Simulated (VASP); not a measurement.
Given:

```yaml
crystal:
  lattice:
    - [1.26797, -2.17928, 0.00000]
    - [1.26797, 2.17928, 0.00000]
    - [0.00000, 0.00000, 3.99937]
  atoms:
    - { symbol: Co, position: [0.33333, 0.66667, 0.25000], spin: 1.8 }
    - { symbol: Co, position: [0.69407, 0.36073, 0.75000], spin: 1.8 }
```

Method: PBE GGA, VASP's PBE PAW potentials (set 64) (plane waves; VASP). Run with 400 eV cut-off, 15×15×8 Γ-centred mesh, first-order Methfessel-Paxton smearing of 0.10 eV, potentials Co.

Which forces act on the atoms, in eV/Å?

| atom | Fx | Fy | Fz |
|---|---|---|---|
| Co1 | 0.171 | 0.014 | 0.000 |
| Co2 | -0.171 | -0.014 | 0.000 |

Give the stress tensor in GPa (positive for a compressed cell).

```
-7.14  -1.16   0.00
-1.16  -5.41   0.00
 0.00   0.00  -0.44
```
The pressure is its mean diagonal, -4.33 GPa.

The compound is Co in the hcp structure. The cell was not relaxed at this level, atoms are displaced from their ideal sites.
